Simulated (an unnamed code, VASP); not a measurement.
**H2C9 (C(110) slab, H on the bottom face, stepped): VASP beside the unnamed code**

One calculation is typed for both programs; each brings its own data sets. How far apart do they land? Of the first pair: The structure shown is the start of the unnamed-code relaxation below; VASP solves that cell, so the two are compared at the walk's first step.

Program: the unnamed code. Level of theory: plane waves, with VASP 6.6.1 beside it; LDA. Results are calculated unless marked as measured.

## Step 1: Starting point

The cell holds 132 atoms: 108 C and 24 H. Cell: a = 10.089 Å, b = 10.701 Å, c = 15.934 Å, α = 90.0°, β = 90.0°, γ = 90.0°. It derives from C (diamond-structure). As first built, before any earlier steps moved the atoms or strained the cell (in the runner's words): diamond-structure C (a = 3.567 A), (110) slab of 5 atomic planes, 4 x 3 surface cells, H on the broken bonds of the bottom face; the top repeat layer removed from half of the cell (two steps); displaced by a Gaussian of 0.02 A. Vacuum lies along c. Nearest the centre at fractional (0.126, 0.249, 0.607): C17 at 0.00 Å, C44 at 1.53 Å, C14 at 1.54 Å, C18 at 1.57 Å, C26 at 1.61 Å, C19 at 2.48 Å, C15 at 2.49 Å, C9 at 2.50 Å.

## Step 2: unnamed code: relaxation, LDA

The unnamed code runs on its PAW soft_1 files.

The two programs are compared at the cell with which this relaxation starts, whose forces are those of its first step.

File input.yaml:

```yaml
crystal:
  lattice:
    - [10.08899955396966, 0.0, 0.0]
    - [0.0, 10.701000000000002, 0.0]
    - [0.0, 0.0, 15.934481050196052]
  atoms:
    - { symbol: C, position: [0.871960493483454, 0.1709101966486393, 0.37052825986913246] }
    - { symbol: C, position: [0.0006645556402791652, 0.08151948104699593, 0.36931044130111657] }
    - { symbol: C, position: [0.9959661331453951, 0.002154816542570976, 0.4489488854300827] }
    - { symbol: C, position: [0.8753155192008866, 0.25286531403491314, 0.44926658542487236] }
    - { symbol: C, position: [0.8751837597004037, 0.16563259834513078, 0.5263758595534548] }
    - { symbol: C, position: [1.045367959738047e-05, 0.08638318383752822, 0.5276613691198407] }
    - { symbol: C, position: [0.9999486446313497, 0.0003060283136426964, 0.6056086491136874] }
    - { symbol: C, position: [0.8737799900506743, 0.24837705527119291, 0.6062932957590336] }
    - { symbol: C, position: [0.0003155630912392823, 0.08581080908658699, 0.686333285250187] }
    - { symbol: C, position: [0.12706631956333506, 0.16595531104894023, 0.3716451632878852] }
    - { symbol: C, position: [0.24738648244362946, 0.08544488680980532, 0.37050018285969855] }
    - { symbol: C, position: [0.24823763158528597, 0.004882524339870292, 0.44970977461423656] }
    - { symbol: C, position: [0.12364930920557156, 0.25338090471519453, 0.4482839770744144] }
    - { symbol: C, position: [0.1251136345826331, 0.16550267344792818, 0.5283577053148354] }
    - { symbol: C, position: [0.2488272093482436, 0.08586738697544705, 0.5272033540680181] }
    - { symbol: C, position: [0.2521426197164663, 0.0016952708802700962, 0.6083364193693306] }
    - { symbol: C, position: [0.12605708878596886, 0.24863817558274676, 0.6072207099531292] }
    - { symbol: C, position: [0.12350810200100477, 0.16620740498391362, 0.6890288770003977] }
    - { symbol: C, position: [0.24824874183782347, 0.085722245575855, 0.6861869374363971] }
[... 2 atom lines left out ...]
    - { symbol: C, position: [0.9986650843031905, 0.3353790072773202, 0.4453354463289996] }
[... 1 atom line left out ...]
    - { symbol: C, position: [0.8734814766557085, 0.5007632302133846, 0.527435794648381] }
    - { symbol: C, position: [0.9979529003237108, 0.418110942437493, 0.530614781893239] }
    - { symbol: C, position: [0.9969781426198159, 0.336529599325141, 0.6060702091545429] }
[... 1 atom line left out ...]
    - { symbol: C, position: [0.9993021806130263, 0.4145572962478416, 0.686093600804955] }
[... 3 atom lines left out ...]
    - { symbol: C, position: [0.37267418493949783, 0.2530980300542771, 0.44899910466315096] }
    - { symbol: C, position: [0.37475674177897034, 0.17060770223876093, 0.5270962171242914] }
    - { symbol: C, position: [0.500801408149784, 0.08499551378971419, 0.5286195164177447] }
[... 1 atom line left out ...]
    - { symbol: C, position: [0.378013324882353, 0.25277370624741574, 0.6078925587560778] }
    - { symbol: C, position: [0.37429745314981566, 0.16747366934292185, 0.6864664237805669] }
[... 1 atom line left out ...]
    - { symbol: C, position: [0.24751037010172983, 0.4169623531761531, 0.37147684740862374] }
    - { symbol: C, position: [0.25413676960675746, 0.333565488672811, 0.44823006590189474] }
[... 1 atom line left out ...]
    - { symbol: C, position: [0.1251488143016748, 0.5005109354164763, 0.5266776026563051] }
    - { symbol: C, position: [0.24882473260781918, 0.41860843384130625, 0.5251772796760943] }
    - { symbol: C, position: [0.24875645022130916, 0.3324771818349317, 0.6084494905425808] }
    - { symbol: C, position: [0.12577226354441032, 0.5854257998797868, 0.6062233446551938] }
    - { symbol: C, position: [0.12472676786019014, 0.4997187655632131, 0.685907465547907] }
    - { symbol: C, position: [0.24858290945824674, 0.4170051455556998, 0.6853810753014971] }
[... 7 atom lines left out ...]
    - { symbol: C, position: [0.8764826700719931, 0.9167871707052816, 0.607362039413596] }
[... 6 atom lines left out ...]
    - { symbol: C, position: [0.7516858685686273, 0.08624430041136345, 0.5269891539431771] }
[... 6 atom lines left out ...]
    - { symbol: C, position: [0.3745672141883039, 0.4995805423822928, 0.5267837016064916] }
    - { symbol: C, position: [0.49653141782899574, 0.4158961584046379, 0.5259076266659087] }
    - { symbol: C, position: [0.5000748454322075, 0.33254688825684053, 0.6078902940985327] }
[... 1 atom line left out ...]
    - { symbol: C, position: [0.3723832669488428, 0.499640737576869, 0.6864826020688575] }
[... 3 atom lines left out ...]
    - { symbol: C, position: [0.1231069296968556, 0.9149126154303905, 0.4499198167203688] }
[... 3 atom lines left out ...]
    - { symbol: C, position: [0.12415700097819131, 0.9182936369247449, 0.6057435300268953] }
[... 8 atom lines left out ...]
    - { symbol: C, position: [0.7494989099862754, 0.3332410258080898, 0.604809963889601] }
[... 8 atom lines left out ...]
    - { symbol: C, position: [0.37708795925061844, 0.9189317532924599, 0.6074264271460436] }
[... 32 atom lines left out ...]
    - { symbol: H, position: [0.7521203102053529, 0.6933286516373901, 0.3134709764975257] }
kpoints:
  mp_grid:
    grid: [1, 1, 1]
hamiltonian:
  xc: lda
  pseudopotentials:
    kind: paw
    xc_functional: pbe
    paw:
      folder: "./paw"
scf:
  occupations:
    method: gaussian
    width: 0.025
relax:
  f_tol: 0.05
  max_steps: 82
  constraints:
    - { sites: [0, 1, 2, 3, 9, 10, 11, 12, 19, 20, 21, 22, 28, 29, 30, 31, 37, 38, 39, 40, 47, 48, 49, 50, 56, 57, 58, 59, 64, 65, 66, 67, 73, 74, 76, 83, 84, 85, 86, 91, 92, 93, 100, 101, 102, 103, 108, 109, 110, 111, 112, 113, 114, 115, 116, 117, 118, 119, 120, 121, 122, 123, 124, 125, 126, 127, 128, 129, 130, 131], fix: xyz }
output:
  forces: true
```

Run with:

```console
$ python local_change.py
```

This run, without the script's others, took 1.9 min on 4 threads of Intel Xeon Platinum 8375C at 2.90GHz (Ice Lake), shared host.

## Step 3: VASP: single point, LDA, start cell, pair 1

The same cell, functional (in two slightly different forms), mesh and smearing now go to VASP, with its own data sets.

Lines of VASP's logs that name or quote its potential files are left out.

File INCAR:

```
SYSTEM = H2C9
PREC = Accurate
ENCUT = 520
EDIFF = 1E-06
NELM = 120
ISMEAR = 0
SIGMA = 0.025
LREAL = Auto
ALGO = Normal
GGA = PW92
NBANDS = 320
LORBIT = 11
LWAVE = .FALSE.
LCHARG = .FALSE.
ISIF = 2
LASPH = .TRUE.
GGA_COMPAT = .FALSE.
EFERMI = MIDGAP
```

File POSCAR:

```
H2C9
1.0
   10.0890000000      0.0000000000      0.0000000000
    0.0000000000     10.7010000000      0.0000000000
    0.0000000000      0.0000000000     15.9344810000
C H
108 24
Direct
    0.8719595599      0.1709092608      0.3705297964
    0.0006640896      0.0815157462      0.3693123108
    0.9959659035      0.0021586768      0.4489509260
    0.8753196551      0.2528642183      0.4492647109
    0.8751808901      0.1656293804      0.5263742195
    0.0000099118      0.0863844501      0.5276607377
    0.9999504411      0.0003083824      0.6056111900
    0.8737833284      0.2483786562      0.6062952411
    0.0003171771      0.0858144099      0.6863355010
    0.1270690851      0.1659564527      0.3716468707
    0.2473882446      0.0854406130      0.3704984179
    0.2482406581      0.0048780488      0.4497102855
    0.1236495193      0.2533781890      0.4482857019
    0.1251164635      0.1654985515      0.5283573403
    0.2488254535      0.0858704794      0.5272026117
    0.2521459015      0.0016914307      0.6083348432
    0.1260580831      0.2486403140      0.6072177688
    0.1235107543      0.1662087655      0.6890277757
    0.2482505699      0.0857209607      0.6861848842
[... 2 atom lines left out ...]
    0.9986619090      0.3353798710      0.4453361236
[... 1 atom line left out ...]
    0.8734859748      0.5007662835      0.5274348126
    0.9979482605      0.4181104570      0.5306165918
    0.9969769055      0.3365292963      0.6060693160
[... 1 atom line left out ...]
    0.9993061750      0.4145593870      0.6860907487
[... 3 atom lines left out ...]
    0.3726732084      0.2530978413      0.4490011316
    0.3747546833      0.1706102233      0.5270959249
    0.5008028546      0.0849920568      0.5286209196
[... 1 atom line left out ...]
    0.3780156606      0.2527707691      0.6078955443
    0.3742987412      0.1674703299      0.6864672907
[... 1 atom line left out ...]
    0.2475071860      0.4169610317      0.3714774268
    0.2541381703      0.3335669564      0.4482292206
[... 1 atom line left out ...]
    0.1251461988      0.5005139707      0.5266754531
    0.2488254535      0.4186057378      0.5251755611
    0.2487560710      0.3324736006      0.6084478057
    0.1257706413      0.5854219232      0.6062262084
    0.1247299039      0.4997196524      0.6859087535
    0.2485875706      0.4170077563      0.6853815948
[... 7 atom lines left out ...]
    0.8764793339      0.9167834782      0.6073621099
[... 6 atom lines left out ...]
    0.7516899594      0.0862442762      0.5269892380
[... 6 atom lines left out ...]
    0.3745663594      0.4995794786      0.5267821399
    0.4965308752      0.4158957107      0.5259098178
    0.5000792943      0.3325483600      0.6078892686
[... 1 atom line left out ...]
    0.3723857667      0.4996448930      0.6864798420
[... 3 atom lines left out ...]
    0.1231043711      0.9149144940      0.4499173836
[... 3 atom lines left out ...]
    0.1241550203      0.9182973554      0.6057429796
[... 8 atom lines left out ...]
    0.7494994549      0.3332398841      0.6048079006
[... 8 atom lines left out ...]
    0.3770839528      0.9189328100      0.6074248669
[... 32 atom lines left out ...]
    0.7521161661      0.6933277264      0.3134711447
```

File KPOINTS:

```
Automatic mesh
0
Gamma
1 1 1
0 0 0
```

PAW data sets: C and H (LDA family, release 64).

Run with:

```console
$ export OMP_NUM_THREADS=3
$ mpirun -np 1 vasp_gam
```

Log:

```text
[banner, memory and clock lines left out]
running    1 mpi-ranks, on    1 nodes
[...]
Offloading initialized ...    1 GPUs detected
[...]
|                                                                             |
|               ----> ADVICE to this user running VASP <----                  |
|                                                                             |
|     You enforced a specific xc type in the INCAR file but a different       |
|     [... a line on the potential file left out ...]
|     I HOPE YOU KNOW WHAT YOU ARE DOING!                                     |
|                                                                             |

 LDA part: xc-table for (Slater(with rela. corr.)+PW92), standard interpolation
 POSCAR, INCAR and KPOINTS ok, starting setup
[...]
entering main loop
       N       E                     dE             d eps       ncg     rms          rms(c)
DAV:   1     0.424051679877E+04    0.42405E+04   -0.23629E+05   640   0.133E+03
DAV:   2    -0.634536354029E+03   -0.48751E+04   -0.46314E+04   920   0.326E+02
DAV:   3    -0.115748790469E+04   -0.52295E+03   -0.51583E+03   784   0.112E+02
DAV:   4    -0.117641030135E+04   -0.18922E+02   -0.18839E+02   856   0.238E+01
[...]
DAV:  37    -0.111957660193E+04   -0.29093E-05   -0.12868E-07   504   0.388E-04    0.265E-04
DAV:  38    -0.111957660309E+04   -0.11602E-05   -0.80657E-08   504   0.290E-04    0.257E-04
DAV:  39    -0.111957660321E+04   -0.11973E-06   -0.22511E-08   544   0.174E-04
   1 F= -.11195766E+04 E0= -.11195581E+04  d E =-.369810E-01
```

Parts of OUTCAR (step 3):

```text
  FREE ENERGIE OF THE ION-ELECTRON SYSTEM (eV)
  ---------------------------------------------------
  free  energy   TOTEN  =     -1119.5766032141 eV

  energy  without entropy=    -1119.5396222093  energy(sigma->0) =    -1119.55811271
```

## Step 4: Comparison

Known differences besides the potentials themselves: the two LDA forms differ slightly; VASP's log shows a relativistic correction to its local exchange, the unnamed code's none; the unnamed code takes its cutoff from its data sets, VASP runs at 520 eV. Total energies have different zeros and are not compared.

Forces on 9 of the 132 atoms, those with the largest forces and the largest differences (eV/Å; atoms numbered as in POSCAR):

```
atom         unnamed x, y, z            VASP x, y, z
 C28    3.329, 3.903, -2.040    3.308, 3.916, -2.013
 C46  -2.764, -4.259, -1.664  -2.772, -4.243, -1.631
 C47    2.546, 4.491, -1.550    2.549, 4.476, -1.517
 C49    -0.642, 4.790, 3.296    -0.644, 4.781, 3.273
 C56    3.539, 3.954, -2.312    3.517, 3.966, -2.283
 C64     0.578, 6.517, 0.857     0.590, 6.527, 0.905
 C73  -2.979, -3.541, -2.398  -2.945, -3.549, -2.377
 C83    2.231, 4.388, -2.033    2.222, 4.374, -2.010
 C90  -0.553, -5.020, -0.601  -0.567, -5.004, -0.566
```

The forces differ by 14 meV/Å r.m.s., which is 0.9 % of the r.m.s. force of 1.531 eV/Å (both taken over all components). Where the cell holds vacuum, a pressure given here is an average over it and none of the material.

## Step 5: unnamed code: relaxation, LDA

This run makes the geometry at which the two programs are then compared.

The structure compared here is the end of the unnamed-code relaxation.

This is the run of step 2 again, met here at its other cell.

## Step 6: VASP: single point, LDA, relaxed atoms in a fixed cell, pair 2

The same cell, functional (in two slightly different forms), mesh and smearing now go to VASP, with its own data sets.

INCAR is that of step 3.

File POSCAR:

```
H2C9
1.0
   10.0890000000      0.0000000000      0.0000000000
    0.0000000000     10.7010000000      0.0000000000
    0.0000000000      0.0000000000     15.9344810000
C H
108 24
Direct
    0.8719600000      0.1709100000      0.3705300000
    0.0006600000      0.0815200000      0.3693100000
    0.9959700000      0.0021500000      0.4489500000
    0.8753200000      0.2528700000      0.4492700000
    0.8772100000      0.1672100000      0.5266700000
    0.9995000000      0.0857500000      0.5243300000
    0.9961700000      0.0014000000      0.6049700000
    0.8838700000      0.2444000000      0.6038600000
    0.9970800000      0.1106700000      0.6634100000
    0.1270700000      0.1659600000      0.3716500000
    0.2473900000      0.0854400000      0.3705000000
    0.2482400000      0.0048800000      0.4497100000
    0.1236500000      0.2533800000      0.4482800000
    0.1232600000      0.1694800000      0.5254600000
    0.2490700000      0.0859700000      0.5258200000
    0.2490400000      0.9951500000      0.6046500000
    0.1244600000      0.2573900000      0.6051300000
    0.1210400000      0.1599600000      0.6709500000
    0.2537000000      0.0916700000      0.6709000000
[... 2 atom lines left out ...]
    0.9986700000      0.3353800000      0.4453400000
[... 1 atom line left out ...]
    0.8778800000      0.4989600000      0.5261600000
    0.0006300000      0.4176400000      0.5233100000
    0.9962900000      0.3352500000      0.6047400000
    0.8847000000      0.5759600000      0.6038400000
    0.9953000000      0.4455800000      0.6625800000
[... 3 atom lines left out ...]
    0.3726700000      0.2531000000      0.4490000000
    0.3738000000      0.1678200000      0.5241200000
    0.4965300000      0.0847100000      0.5257200000
[... 1 atom line left out ...]
    0.3784700000      0.2502200000      0.6053900000
    0.3782800000      0.1400100000      0.6630900000
[... 1 atom line left out ...]
    0.2475100000      0.4169600000      0.3714800000
    0.2541400000      0.3335700000      0.4482300000
[... 1 atom line left out ...]
    0.1251400000      0.5004500000      0.5252000000
    0.2512800000      0.4171100000      0.5255600000
    0.2499800000      0.3284400000      0.6051100000
    0.1246900000      0.5900000000      0.6044300000
    0.1199400000      0.4937200000      0.6706700000
    0.2528100000      0.4256900000      0.6710800000
[... 14 atom lines left out ...]
    0.7518400000      0.0857600000      0.5325300000
[... 6 atom lines left out ...]
    0.3749800000      0.5001000000      0.5247200000
    0.4982800000      0.4190300000      0.5264900000
    0.4913600000      0.3405300000      0.6034200000
[... 1 atom line left out ...]
    0.3765800000      0.4752800000      0.6637600000
[... 3 atom lines left out ...]
    0.1231100000      0.9149100000      0.4499200000
[... 3 atom lines left out ...]
    0.1243900000      0.9232100000      0.6045600000
[... 8 atom lines left out ...]
    0.7502200000      0.3181300000      0.6027200000
[... 8 atom lines left out ...]
    0.3771800000      0.9169500000      0.6041400000
[... 32 atom lines left out ...]
    0.7521200000      0.6933300000      0.3134700000
```

KPOINTS is that of step 3.

Log:

```text
[banner, memory and clock lines left out]
running    1 mpi-ranks, on    1 nodes
[...]
Offloading initialized ...    1 GPUs detected
[...]
[... a notice as in an earlier step ...]

 LDA part: xc-table for (Slater(with rela. corr.)+PW92), standard interpolation
 POSCAR, INCAR and KPOINTS ok, starting setup
[...]
entering main loop
       N       E                     dE             d eps       ncg     rms          rms(c)
DAV:   1     0.425012862904E+04    0.42501E+04   -0.23819E+05   656   0.133E+03
DAV:   2    -0.667099088291E+03   -0.49172E+04   -0.46804E+04   920   0.328E+02
DAV:   3    -0.117904512864E+04   -0.51195E+03   -0.50563E+03   792   0.111E+02
DAV:   4    -0.119697171208E+04   -0.17927E+02   -0.17851E+02   888   0.232E+01
[...]
DAV:  27    -0.113437893606E+04   -0.27801E-05   -0.16443E-07   512   0.445E-04    0.240E-04
DAV:  28    -0.113437893712E+04   -0.10596E-05   -0.78729E-08   512   0.269E-04    0.949E-05
DAV:  29    -0.113437893723E+04   -0.10243E-06   -0.18597E-08   536   0.173E-04
   1 F= -.11343789E+04 E0= -.11343789E+04  d E =0.000000E+00
```

OUTCAR, selected parts (step 6):

```text
  FREE ENERGIE OF THE ION-ELECTRON SYSTEM (eV)
  ---------------------------------------------------
  free  energy   TOTEN  =     -1134.3789372268 eV

  energy  without entropy=    -1134.3789372268  energy(sigma->0) =    -1134.37893723
```

## Step 7: Side by side

Both answers:

```csv
quantity,unnamed code,VASP,difference
gap on the k mesh (eV),1.296,1.300,-0.003
```

Forces on 10 of the 132 atoms, those with the largest forces and the largest differences (eV/Å; atoms numbered as in POSCAR):

```csv
atom,"unnamed code x, y, z","VASP x, y, z"
C1,"1.218, -2.977, 0.581","1.222, -2.976, 0.574"
C2,"-0.651, 2.846, 1.353","-0.657, 2.849, 1.339"
C18,"0.017, 0.014, 0.003","0.041, 0.007, 0.051"
C29,"-0.015, -2.140, 3.236","-0.015, -2.132, 3.228"
C49,"-0.624, 4.684, 3.084","-0.630, 4.677, 3.060"
C74,"1.038, -3.400, 1.069","1.047, -3.408, 1.068"
C82,"0.013, 0.001, 0.008","0.032, 0.008, 0.057"
C92,"0.510, -2.455, 1.226","0.523, -2.455, 1.225"
C100,"0.033, 0.003, -0.010","0.085, -0.004, 0.010"
H120,"0.095, -1.633, -2.576","0.094, -1.641, -2.590"
```

The forces differ by 15 meV/Å r.m.s., which is 1.9 % of the r.m.s. force of 0.786 eV/Å (both taken over all components). A gap on the mesh is an upper bound, since the band edges may lie between its points. Where the cell holds vacuum, a pressure given here is an average over it and none of the material.

## Step 8: Outcome

- r.m.s. force difference (single point, LDA, start cell, pair 1): 0.89 % of the r.m.s. force
- r.m.s. force difference (single point, LDA, relaxed atoms in a fixed cell, pair 2): 1.9 % of the r.m.s. force

The r.m.s. force difference is 1.9 % of the r.m.s. force (single point, LDA, relaxed atoms in a fixed cell, pair 2), within the 3 % picked in this series as the mark of a large difference. How closely two codes agree says nothing of how well the functional describes the real material.

[Lines on the potential files, build, host, timing and source positions are cut from VASP's logs without a mark.]

[Logs are printed without paths, hosts, clocks, repeated set-up lines and the standing remarks that a program may print on its own settings, such as how far it seeks lower states.]

[Hosts, paths, dates, database ids (printed as entryN), source tags and the programs' standing remarks are cut or masked in the printed files.]

[VASP runs that did not converge can be left out without a line of their own.]
